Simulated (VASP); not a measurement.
Computed with LDA (Ceperley-Alder, Perdew-Zunger), VASP's LDA PAW potentials (set 64) (plane waves; VASP).

VASP input:

**INCAR**
```
SYSTEM = Al2ZnSe4
PREC = Accurate
ENCUT = 300
EDIFF = 1E-6
NELM = 100
ALGO = Normal
LREAL = .FALSE.
LASPH = .TRUE.
ISMEAR = 0
SIGMA = 0.01
LMAXMIX = 4
LWAVE = .FALSE.
LCHARG = .FALSE.
ISIF = 2
```

**KPOINTS**
```
Automatic mesh
0
Gamma
2 2 2
0 0 0
```

**POSCAR**
```
Al2ZnSe4
1.0
 -2.7667990000   2.7667990000   5.4250410000
  2.7667990000  -2.7667990000   5.4250410000
  2.7667990000   2.7667990000  -5.4250410000
Al Zn Se
2 1 4
Cart
  2.7667990000   0.0000000000   2.7125205000
  0.0000000000   0.0000000000   5.4250410000
  0.0000000000   0.0000000000   0.0000000000
  1.3882137303  -1.3177710277   6.8498737682
  1.4490279723   1.3785852697  -1.4248327682
  1.3785852697   4.0845700277   1.4248327682
  1.3177710277   1.3882137303   4.0002082318
```

POTCAR, in this order: Al Zn Se (LDA.64 set). Program: vasp_std.

Output of the run:

OSZICAR:
```
       N       E                     dE             d eps       ncg     rms          rms(c)
DAV:   1     0.182342567568E+03    0.18234E+03   -0.13066E+04   200   0.991E+02
DAV:   2    -0.174898943996E+02   -0.19983E+03   -0.19788E+03   236   0.234E+02
DAV:   3    -0.331743533093E+02   -0.15684E+02   -0.15654E+02   239   0.713E+01
DAV:   4    -0.334316179683E+02   -0.25726E+00   -0.25698E+00   248   0.993E+00
DAV:   5    -0.334349152208E+02   -0.32973E-02   -0.32960E-02   247   0.112E+00    0.835E+00
DAV:   6    -0.324323266058E+02    0.10026E+01   -0.22982E+00   303   0.391E+01    0.594E+00
DAV:   7    -0.323334228386E+02    0.98904E-01   -0.15725E+00   221   0.637E+00    0.212E+00
DAV:   8    -0.323185070143E+02    0.14916E-01   -0.49345E-02   247   0.174E+00    0.768E-01
DAV:   9    -0.323166333755E+02    0.18736E-02   -0.77841E-03   287   0.104E+00    0.145E-01
DAV:  10    -0.323166203447E+02    0.13031E-04   -0.59248E-04   239   0.289E-01    0.757E-02
DAV:  11    -0.323166411175E+02   -0.20773E-04   -0.13133E-04   253   0.821E-02    0.286E-02
DAV:  12    -0.323166415498E+02   -0.43226E-06   -0.15371E-05   240   0.234E-02    0.138E-02
DAV:  13    -0.323166420552E+02   -0.50542E-06   -0.32004E-06   206   0.330E-02
   1 F= -.32316642E+02 E0= -.32316642E+02  d E =-.192014E-13
```

**OUTCAR**
```
------------------------ aborting loop because EDIFF is reached ----------------------------------------
  FORCE on cell =-STRESS in cart. coord.  units (eV):
  Direction    XX          YY          ZZ          XY          YZ          ZX
  --------------------------------------------------------------------------------------
  Total       -0.7835807     -0.7835807     -1.0719056      0.0000000     -0.0000000      0.0000000
  in kB       -7.5574636     -7.5574636    -10.3382943      0.0000001     -0.0000000      0.0000000
  external PRESSURE =      -8.4844071 kB  Pullay stress =       0.0000000 kB
  volume of cell :      166.12
      direct lattice vectors                 reciprocal lattice vectors
    -2.766799000  2.766799000  5.425041000     0.000000000  0.180714248  0.092165202
     2.766799000 -2.766799000  5.425041000     0.180714248  0.000000000  0.092165202
     2.766799000  2.766799000 -5.425041000     0.180714248  0.180714248  0.000000000
  FREE ENERGIE OF THE ION-ELECTRON SYSTEM (eV)
  ---------------------------------------------------
  free  energy   TOTEN  =       -32.3166420552 eV

  energy  without entropy=      -32.3166420552  energy(sigma->0) =      -32.31664206
```
(Selected blocks of OUTCAR.)

OUTCAR:
```
 val. band max:        2.2877749277   @ k =   0.0000   0.0000   0.0000

 cond. band min:       4.4307429545   @ k =   0.0000   0.0000   0.0000


 Fermi energy:         2.3377948392

 k-point     1 :       0.0000    0.0000    0.0000
  band No.  band energies     occupation
      1     -10.8757      2.00000
      2      -9.4919      2.00000
      3      -9.4919      2.00000
      4      -9.4659      2.00000
      5      -3.9832      2.00000
      6      -3.9042      2.00000
      7      -3.8841      2.00000
      8      -3.8841      2.00000
      9      -3.8419      2.00000
     10      -3.1247      2.00000
     11      -2.4877      2.00000
     12      -1.1185      2.00000
     13      -0.7181      2.00000
     14      -0.7181      2.00000
     15      -0.6414      2.00000
     16      -0.2851      2.00000
     17       0.6433      2.00000
     18       0.6433      2.00000
     19       2.2586      2.00000
     20       2.2878      2.00000
     21       2.2878      2.00000
     22       4.4307      0.00000
     23       4.9598      0.00000
     24       6.0221      0.00000
     25       7.4530      0.00000

 k-point     2 :       0.5000   -0.0000    0.0000
  band No.  band energies     occupation
      1     -10.2878      2.00000
      2     -10.0468      2.00000
      3      -9.6102      2.00000
      4      -9.5652      2.00000
      5      -4.0468      2.00000
      6      -3.9361      2.00000
      7      -3.9120      2.00000
      8      -3.8626      2.00000
      9      -3.8207      2.00000
     10      -2.8692      2.00000
     11      -1.8491      2.00000
     12      -1.6016      2.00000
     13      -1.1270      2.00000
     14      -0.8375      2.00000
     15      -0.1070      2.00000
     16       0.2199      2.00000
     17       0.5113      2.00000
     18       0.8448      2.00000
     19       1.2660      2.00000
     20       1.3632      2.00000
     21       1.9633      2.00000
     22       6.4259      0.00000
     23       6.6397      0.00000
...
```

At this cut-off the stress carries a Pulay error, which pulls relaxed volumes low.

The structure comes from a computed database's Al2ZnSe4 entry (I-4); how it stands against other phases isn't given here. The cell was not relaxed at this level. The k-mesh is coarse (spacing up to 0.80 per Å, 2π included), so the numbers may not be converged in it. The run is one of a series of settings (KPOINTS 2×2×2 Γ-centred mesh against the base run), some of them coarse on purpose.
